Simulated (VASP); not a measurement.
VASP runs on KTaO₃ (cubic perovskite) share one base input (PBEsol GGA, plane waves, VASP's PBE PAW potentials (set 64)) and change the settings named in each case.

KPOINTS:
```
kpoints
0
gamma
 4 4 4
0 0 0
```

**INCAR**
```
ALGO = Normal
EDIFF = 1E-7
ENCUT = 700
GGA = PS
ISIF = 2
ISMEAR = 0
LASPH = T
LCHARG = F
LMAXMIX = 6
LREAL = F
LWAVE = F
NELM = 100
PREC = Accurate
SIGMA = 0.05
SYSTEM = KTaO3
```

POSCAR:
```
KTaO3
1
    3.9900000000     0.0000000000     0.0000000000
    0.0000000000     3.9900000000     0.0000000000
    0.0000000000     0.0000000000     3.9900000000
K Ta O
1 1 3
Direct
  0.0000000000   0.0000000000   0.0000000000
  0.5000000000   0.5000000000   0.5000000000
  0.5000000000   0.0000000000   0.5000000000
  0.0000000000   0.5000000000   0.5000000000
  0.5000000000   0.5000000000   0.0000000000
```

POTCAR, in this order: K_sv Ta_pv O (PBE.64 set). Program: vasp_std.

```json
[
 {"change": "base run", "P (GPa)": "-0.13", "electronic steps": "14"},
 {"change": "LOPTICS = .TRUE., NBANDS = 20, NEDOS = 601", "P (GPa)": "-0.13", "electronic steps": "14"},
 {"change": "LOPTICS = .TRUE., NBANDS = 21, NEDOS = 601", "P (GPa)": "-0.13", "electronic steps": "14"},
 {"change": "LOPTICS = .TRUE., NBANDS = 23, NEDOS = 601", "P (GPa)": "-0.13", "electronic steps": "14"},
 {"change": "LOPTICS = .TRUE., NBANDS = 27, NEDOS = 601", "P (GPa)": "-0.13", "electronic steps": "14"},
 {"change": "LOPTICS = .TRUE., NBANDS = 35, NEDOS = 601", "P (GPa)": "-0.12", "electronic steps": "14"},
 {"change": "LOPTICS = .TRUE., NBANDS = 51, NEDOS = 601", "P (GPa)": "-0.12", "electronic steps": "14"},
 {"change": "LOPTICS = .TRUE., NBANDS = 83, NEDOS = 601", "P (GPa)": "-0.13", "electronic steps": "15"},
 {"change": "LOPTICS = .TRUE., NBANDS = 147, NEDOS = 601", "P (GPa)": "-0.13", "electronic steps": "15"}
]
```

The compound is KTaO3 in the cubic perovskite structure. The cell was not relaxed at this level.
